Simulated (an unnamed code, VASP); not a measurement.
**MoSeS (2H-MoSSe bilayer, 3R (AB)) in two plane-wave programs**

One calculation is typed for both programs; each brings its own data sets. How far apart do they land? Of the first pair: The structure shown is the start of the unnamed-code relaxation below; VASP solves that cell, so the two are compared at the walk's first step.

Program: the unnamed code. Level of theory: plane waves, with VASP 6.6.1 beside it; PBE with D4. Results are calculated unless marked as measured.

## Step 1: The structure

The cell holds 6 atoms: 2 Se, 2 Mo and 2 S. Its edges and angles: a = 3.250 Å, b = 3.250 Å, c = 50.636 Å, α = 90.0°, β = 90.0°, γ = 120.0°. Vacuum lies along c.

## Step 2: unnamed code: relaxation, PBE with D4

The unnamed code runs on its default PAW (the set named soft_2) files.

The two programs are compared at the cell with which this relaxation starts, whose forces are those of its first step.

input.yaml

```yaml
crystal:
  lattice:
    - [3.25, 0.0, 0.0]
    - [-1.625, 2.8145825623, 0.0]
    - [0.0, 0.0, 50.6361427554]
  atoms:
    - { symbol: Se, position: [0.3333333333, 0.6666666667, 0.4028742888] }
    - { symbol: Mo, position: [0.0, 0.0, 0.4385884125] }
    - { symbol: S, position: [0.3333333333, 0.6666666667, 0.469883172] }
    - { symbol: Se, position: [0.6666666667, 0.3333333333, 0.530116828] }
    - { symbol: Mo, position: [0.3333333333, 0.6666666667, 0.5658309517] }
    - { symbol: S, position: [0.6666666667, 0.3333333333, 0.5971257112] }
  periodic: [true, true, false]
kpoints:
  mp_grid: { grid: [12, 12, 1] }
hamiltonian:
  xc: pbe
  dispersion: d4
scf:
  occupations: { method: fermi_dirac, width: 0.05 }
  convergence: { dr2_threshold: 1.0e-09 }
relax:
  f_tol: 0.004
  max_steps: 90
  cell: {}
output:
  write_potential: true
  write_density: true
  volumetric_format: npy
```

On the command line:

```
dft run input.yaml --threads 4 --pin off --max-ram 6144MiB --backend cpu --events-out ev --progress --plain --runs-dir out
```

Numbers of over 12 decimals in the logs are rounded to 6 here.

What it wrote:

```text
Warning: relax.cell: scf.convergence.dr2_threshold = 1e-9 eV is looser than the 1.5248839739e-10 eV advised for a relaxation that steers and ends on the stress (1e-10 eV for each atom of the cell: 6, times the square of relax.cell.stress_2d_tol = 0.05 N/m over 19.8 Å (the atoms' height at the walk's start and 5 Å past either face), 2.521e-2 GPa, over a crystal's default 0.05). What an SCF threshold leaves in a stress goes as its square root, and in the free energy as the threshold itself, and one threshold admits the most on a small cell: [figures from the program's tests cut] Set scf.convergence.dr2_threshold to 1.5248839739e-10 eV or tighter. [rest of the remark cut]
Engine: dft, x86_64-unknown-linux-gnu
Pseudopotentials: kind: paw
Pseudopotential: Se, paw, valence charge 16, recommended cutoff 420 eV (normal), Se.paw
Pseudopotential: Mo, paw, valence charge 14, recommended cutoff 420 eV (normal), Mo.paw
Pseudopotential: S, paw, valence charge 6, recommended cutoff 420 eV (normal), S.paw
Functional definition: PBE
  parameter kappa = 0.804
  parameter beta = 0.066725
  exchange = pbe_x(kappa = kappa, mu = beta*pi^2/3)
  correlation = pbe_c(beta = beta)
Crystal: 6 atoms, lattice volume = 463.189 Å³
Basis set: ecut = 420 eV, 9229 PW (Γ), exchange–correlation on 48×48×720 points (8 copies of the dense FFT grid, shifted against one another)
Bands: 44, of which v1, the nominal top of the filled ones, is band 36 counted from 1 (35 counted from 0)
Symmetry: 6 space group operations
Space group: P3m1 (ITA 156), of the structure as read, at distance tolerance 7.7e-5 Å
k-points: 19 of 144 (time reversal used)
Non-local potential: Se, projectors of the file, l = 0: 2, l = 1: 2, l = 2: 3, l = 3: 1
Non-local potential: Mo, projectors of the file, l = 0: 3, l = 1: 2, l = 2: 2, l = 3: 1
Non-local potential: S, projectors of the file, l = 0: 2, l = 1: 2, l = 2: 2
PAW form: soft (Blöchl's): semilocal exchange-correlation on the pseudo side does not see the compensation charge
PAW one-centre angular grid: Se, 590 points (default); XC on 64 Gauss nodes
PAW one-centre angular grid: Mo, 590 points (default); XC on 64 Gauss nodes
PAW one-centre angular grid: S, 110 points (default); XC on 64 Gauss nodes
Initial density: superposition of atomic densities (neutral atoms: chi_scale 0, normalization atom), corrected by the library's trained network
Initial wavefunctions: pseudopotential atomic-orbital guess
Functional: x = pbe(κ = 0.804, μ = 0.219515), c = pbe(β = 0.066725)
SCF iter   1: F=—  HF=-22661.062689 eV  |F-HF|=—  |Δ(HF+E_count)|=         —  Δρ=3.49e-3  dr2=2.96e-1  ethr=1.77e-3  ⟨swp⟩=15.9  Hψ=5179  notcnv=0
preconditioner: auto → Resta (q_TF=auto, 2.001 Å⁻¹)  ε∞=2.9  [insulator: Δε(μ)=0.882 eV  Ē_g=7.559 eV  σ=0.050 eV  W_gap=1.00  n_scr=32 (ndim 8)  ℏωp=10.4 eV  f_vac=0.733  D(μ)=0.00/eV (n_scr^D=0)  ε∞_Penn≈2.9  vacuum switching on, ρ_ref=4.1e-3 e/Å³]
SCF iter   2: F=—  HF=-22661.104593 eV  |F-HF|=—  |Δ(HF+E_count)|=   4.19e-2  Δρ=4.23e-3  dr2=7.73e-1  ethr=4.11e-4  ⟨swp⟩=4.3  Hψ=1800  notcnv=0  defer=34  recentre
SCF iter   3: F=—  HF=-22661.048490 eV  |F-HF|=—  |Δ(HF+E_count)|=   5.61e-2  Δρ=1.74e-3  dr2=2.06e-2  ethr=4.11e-4  ⟨swp⟩=3.6  Hψ=1457  notcnv=0  defer=32
SCF iter   4: F=—  HF=-22661.052449 eV  |F-HF|=—  |Δ(HF+E_count)|=   3.96e-3  Δρ=5.18e-4  dr2=6.56e-3  ethr=2.86e-5  ⟨swp⟩=3.2  Hψ=1669  notcnv=0  defer=22
SCF iter   5: F=—  HF=-22661.052127 eV  |F-HF|=—  |Δ(HF+E_count)|=   3.23e-4  Δρ=2.11e-4  dr2=7.39e-4  ethr=9.11e-6  ⟨swp⟩=2.7  Hψ=1118  notcnv=0  defer=22
SCF iter   6: F=—  HF=-22661.052119 eV  |F-HF|=—  |Δ(HF+E_count)|=   7.66e-6  Δρ=1.39e-4  dr2=9.17e-5  ethr=1.03e-6  ⟨swp⟩=3.2  Hψ=1357  notcnv=0  defer=22
SCF iter   7: F=—  HF=-22661.052165 eV  |F-HF|=—  |Δ(HF+E_count)|=   4.63e-5  Δρ=8.72e-5  dr2=8.61e-5  ethr=1.27e-7  ⟨swp⟩=3.1  Hψ=1695  notcnv=0  defer=22
SCF iter   8: F=—  HF=-22661.052169 eV  |F-HF|=—  |Δ(HF+E_count)|=   3.33e-6  Δρ=1.85e-5  dr2=1.57e-6  ethr=1.20e-7  ⟨swp⟩=2.6  Hψ=1149  notcnv=0  defer=22
SCF iter   9: F=—  HF=-22661.052036 eV  |F-HF|=—  |Δ(HF+E_count)|=   1.33e-4  Δρ=1.37e-5  dr2=2.46e-6  ethr=2.19e-9  ⟨swp⟩=3.6  Hψ=1953  notcnv=0  defer=22
SCF iter  10: F=—  HF=-22661.052036 eV  |F-HF|=—  |Δ(HF+E_count)|=   1.62e-7  Δρ=6.03e-6  dr2=4.15e-7  ethr=2.19e-9  ⟨swp⟩=2.9  Hψ=1265  notcnv=0  defer=22
[...]
relax step   6: F+E_penalty+E_count = -22661.33338619 eV  Δ(F+E_penalty+E_count) = -9.186e-4 eV  max|allowed force component| = 2.449e-3 eV/Å  Δτ_max = 0.0199 Å  P = +0.012 N/m  Ω = 454.190 Å³  energy of the carried Pulay correction = +2.552e-4 eV  fix = [c, alpha, beta]  reactions: c +0.000 N/m  (11 SCF iters, accepted)
[...]
relax step   7: F+E_penalty+E_count = -22661.33341235 eV  Δ(F+E_penalty+E_count) = -2.617e-5 eV  max|allowed force component| = 1.371e-3 eV/Å  Δτ_max = 0.0058 Å  P = +0.011 N/m  Ω = 454.233 Å³  energy of the carried Pulay correction = +2.539e-4 eV  fix = [c, alpha, beta]  reactions: c +0.000 N/m  (10 SCF iters, accepted)
[...]
relax step   8: F+E_penalty+E_count = -22661.33314284 eV  Δ(F+E_penalty+E_count) = +2.695e-4 eV  max|allowed force component| = 1.374e-3 eV/Å  Δτ_max = 0.0000 Å  P = +0.014 N/m  Ω = 454.233 Å³  fix = [c, alpha, beta]  reactions: c +0.000 N/m  stress off target by 1.39e-2 N/m on what of the cell is left free  SCF on the basis re-selected at this cell (its energy is not comparable with the rows above)  (5 SCF iters)
basis re-selected at this cell: Δ(F+E_penalty+E_count) = +2.695e-4 eV, ΔP = +0.003 N/m vs the last step (what re-selecting the basis moved, of the pressure what is left beyond the Pulay correction that the steps carried, after the strain that the cell walked since its last selection, with what the two solves' SCF thresholds leave and, on support functions, any second-order correction that the steps lacked; it is no m [...]
SCF converged after 5 iterations
Free energy (F): -22661.333143 eV
Harris-Foulkes:  -22661.333143 eV  (|F-HF|=4.80e-10)
Internal energy: -22661.333136 eV  (E = F + TS)
E sigma→0 (E₀):  -22661.333139 eV
Entropy (-TS):   -0.000007 eV (-0.001 meV/atom)
Fermi energy:    -4.722330 eV
--- Per-component energies (eV) ---
  E_band       = -2194.514100
  E_kinetic    = 1336.576973
  E_local      = -468157.330042  (includes V_loc(G=0)·N_el)
  E_nonlocal   = -848.851298
  E_hartree    = 233083.525123
  E_xc         = -771.826438
  E_vxc        = -832.302485  (∫ρ·V_xc dr)
  E_paw        = -11425.588733  (= ΣΔE_a)
  E_vpaw       = 140.338922  (= ΣTr[D̂ρ^β])
  E_aug_tail   = -0.001116  (compensation charges beyond the density's cutoff)
  E_ewald      = 224124.589473
  E_disp       = -2.427077  (pairwise vdW)
  E_smearing   = -0.000007  (= −TS)
  E_closure    = -0.000000  (closes the sum)
  Σ components = -22661.333143   (vs F -22661.333143, Δ=0.00e0)
--- Forces (eV/Å), atoms counted from 1 ---
  atom   1  Se     0.00000000     0.00000000    -0.00092447
  atom   2  Mo    -0.00000000     0.00000000     0.00137384
  atom   3  S      0.00000000     0.00000000    -0.00074066
  atom   4  Se     0.00000000     0.00000000     0.00004088
  atom   5  Mo     0.00000000     0.00000000     0.00012167
  atom   6  S      0.00000000     0.00000000     0.00012940
  max |Σ_I F_I| component: 6.61e-7 eV/Å
--- 2D stress c σ (N/m, compression-positive) ---
        0.013925       0.000000      -0.000000
        0.000000       0.013925      -0.000000
       -0.000000      -0.000000       0.000000
  P = ½ c Tr σ = 0.0139 N/m
--- Band table (eV; the first three rows and the last of 19) ---
  k-point 0: bands = [... 32 lower, -6.5013, -6.5013, -5.7403, -5.1232, -3.0618, -3.0618, -2.6946, -2.6946, ... 4 higher]
  k-point 1: bands = [... 32 lower, -6.6398, -6.5045, -5.7098, -5.2554, -3.2094, -3.0592, -2.9874, -2.7516, ... 4 higher]
  k-point 2: bands = [... 32 lower, -6.8735, -6.5893, -5.9326, -5.6084, -3.7474, -3.3247, -3.2251, -2.8798, ... 4 higher]
  k-point 18: bands = [... 32 lower, -7.9054, -7.5294, -5.9068, -5.3501, -4.2512, -3.6815, -3.1481, -2.5672, ... 4 higher]
  the weakly bound empty levels are not read free of the cell's end (no_gap_told)
--- Relaxed structure (7 steps of the walk, 7 accepted, 1 SCFs on fresh bases) ---
  F+E_penalty+E_count = -22661.33314284 eV   max|allowed force component| = 1.374e-3 eV/Å   (the final SCF, on the basis selected at the relaxed cell)
  cell:  # Å, volume = 454.2335 Å³
    - [3.218429, -2.3367165516477797e-18, 0]
    - [-1.609215, 2.787241, 0]
    - [0, 0, 50.6361427554]
  atoms:
    - { symbol: Se, position: [0.333333, 0.666667, 0.407103] }
    - { symbol: Mo, position: [-2.1094357509461387e-17, -3.392348130790114e-17, 0.440835] }
    - { symbol: S, position: [0.333333, 0.666667, 0.471028] }
    - { symbol: Se, position: [0.666667, 0.333333, 0.529272] }
    - { symbol: Mo, position: [0.333333, 0.666667, 0.562974] }
    - { symbol: S, position: [0.666667, 0.333333, 0.593208] }
```

Wall time 2.5 min (4 threads of Intel Xeon Platinum 8259CL at 2.50GHz (Skylake/Cascade Lake), shared host); peak memory 1 GiB.

## Step 3: VASP: single point, PBE with D4, start cell, pair 1

The same cell, functional, mesh and smearing now go to VASP, with its own data sets.

Lines of VASP's logs that name or quote its potential files are left out.

INCAR

```
SYSTEM = MoSeS
PREC = Accurate
ENCUT = 400
EDIFF = 1E-06
NELM = 120
ISMEAR = -1
SIGMA = 0.05
LREAL = .FALSE.
ALGO = Normal
GGA = PE
IVDW = 13
NBANDS = 32
LASPH = .TRUE.
LORBIT = 11
LWAVE = .FALSE.
LCHARG = .FALSE.
ISIF = 2
LDIPOL = .TRUE.
IDIPOL = 3
DIPOL = 0.5 0.5 0.501
LVHAR = .TRUE.
GGA_COMPAT = .FALSE.
EFERMI = MIDGAP
NELMDL = -8
KPAR = 2
```

POSCAR

```
MoSeS
1.0
    3.2500000000      0.0000000000      0.0000000000
   -1.6250000000      2.8145830000      0.0000000000
    0.0000000000      0.0000000000     50.6361430000
Se Mo S
2 2 2
Direct
    0.3333332149      0.6666664298      0.4028742869
    0.6666666075      0.3333332149      0.5301168179
    0.0000000000      0.0000000000      0.4385884012
    0.3333332149      0.6666664298      0.5658309520
    0.3333332149      0.6666664298      0.4698831623
    0.6666666075      0.3333332149      0.5971257131
```

KPOINTS

```
Automatic mesh
0
Gamma
12 12 1
0 0 0
```

PAW data sets: Se, Mo_sv and S (PBE family, release 64).

On the command line:

```
mpirun -np 2 vasp_std
```

What it wrote:

```text
[banner, memory and clock lines left out]
running    2 mpi-ranks, on    1 nodes
 distrk:  each k-point on    1 cores,    2 groups
 distr:  one band on    1 cores,    1 groups

 POSCAR found type information on POSCAR SeMoS
 POSCAR found :  3 types and       6 ions
 LDA part: xc-table for (Slater+PW92), standard interpolation
|                                                                             |
|           W    W    AA    RRRRR   N    N  II  N    N   GGGG   !!!           |
|           W    W   A  A   R    R  NN   N  II  NN   N  G    G  !!!           |
|           W    W  A    A  R    R  N N  N  II  N N  N  G       !!!           |
|           W WW W  AAAAAA  RRRRR   N  N N  II  N  N N  G  GGG   !            |
|           WW  WW  A    A  R   R   N   NN  II  N   NN  G    G                |
|           W    W  A    A  R    R  N    N  II  N    N   GGGG   !!!           |
|                                                                             |
|     One of the lattice vectors is very long (>50 A), but AMIN is rather     |
|     large. This can spoil convergence since charge sloshing might occur     |
|     along the long lattice vector. If problems with convergence are         |
|     observed, try to decrease AMIN to a smaller value (e.g. 0.01).          |
|     Note: This warning only applies if the self-consistency cycle is        |
|     used.                                                                   |
|                                                                             |

 POSCAR, INCAR and KPOINTS ok, starting setup
 FFT: planning ... GRIDC
 FFT: planning ... GRID_SOFT
 FFT: planning ... GRID
 WAVECAR not read
 entering main loop
       N       E                     dE             d eps       ncg     rms          rms(c)
DAV:   1     0.396585730477E+03    0.39659E+03   -0.22455E+04  1600   0.102E+03
DAV:   2    -0.540885966408E+01   -0.40199E+03   -0.39535E+03  1712   0.264E+02
DAV:   3    -0.433149292143E+02   -0.37906E+02   -0.37665E+02  1520   0.776E+01
DAV:   4    -0.442453494517E+02   -0.93042E+00   -0.92515E+00  1552   0.130E+01
DAV:   5    -0.442749836035E+02   -0.29634E-01   -0.29601E-01  1592   0.209E+00
DAV:   6    -0.442758560355E+02   -0.87243E-03   -0.87173E-03  1608   0.367E-01
DAV:   7    -0.442759034460E+02   -0.47410E-04   -0.47402E-04  1632   0.694E-02
DAV:   8    -0.442759041765E+02   -0.73059E-06   -0.73024E-06  1344   0.793E-03    0.254E+01
DAV:   9    -0.426170751270E+02    0.16588E+01   -0.21348E+01  1312   0.244E+01    0.103E+01
DAV:  10    -0.422244763593E+02    0.39260E+00   -0.15207E+01  1400   0.185E+01    0.727E+00
DAV:  11    -0.415517361997E+02    0.67274E+00   -0.31343E+00  1432   0.908E+00    0.250E+00
DAV:  12    -0.415541532397E+02   -0.24170E-02   -0.28239E-01  1568   0.321E+00    0.130E+00
DAV:  13    -0.415410375560E+02    0.13116E-01   -0.63292E-02  1504   0.160E+00    0.572E-01
DAV:  14    -0.415396200522E+02    0.14175E-02   -0.24892E-02  1616   0.812E-01    0.224E-01
[...]
DAV:  24    -0.415392905090E+02   -0.22323E-04   -0.57545E-07  1016   0.213E-03    0.212E-03
DAV:  25    -0.415393193042E+02   -0.28795E-04   -0.44905E-07  1000   0.237E-03    0.923E-04
DAV:  26    -0.415393281715E+02   -0.88672E-05   -0.39940E-07   984   0.150E-03    0.115E-03
DAV:  27    -0.415393331761E+02   -0.50047E-05   -0.77975E-08   872   0.891E-04    0.431E-04
DAV:  28    -0.415393361277E+02   -0.29515E-05   -0.56605E-08   808   0.627E-04    0.187E-04
DAV:  29    -0.415393376761E+02   -0.15484E-05   -0.32516E-08   800   0.418E-04    0.985E-05
DAV:  30    -0.415393386876E+02   -0.10115E-05   -0.29358E-08   816   0.354E-04    0.838E-05
DAV:  31    -0.415393390399E+02   -0.35223E-06   -0.86320E-09   768   0.231E-04
   1 F= -.43850453E+02 E0= -.43850442E+02  d E =-.216911E-04
```

Hardware: 2 MPI ranks of Intel Xeon Platinum 8259CL at 2.50GHz (Skylake/Cascade Lake), shared host.

(Part 1 of 2 ends here.)

[Lines on the potential files, build, host, timing and source positions are cut from VASP's logs without a mark.]

[Logs are printed without paths, hosts, clocks, repeated set-up lines and the standing remarks that a program may print on its own settings, such as how far it seeks lower states.]

[Hosts, paths, dates, database ids (printed as entryN), source tags and the programs' standing remarks are cut or masked in the printed files.]

[VASP runs that did not converge can be left out without a line of their own.]
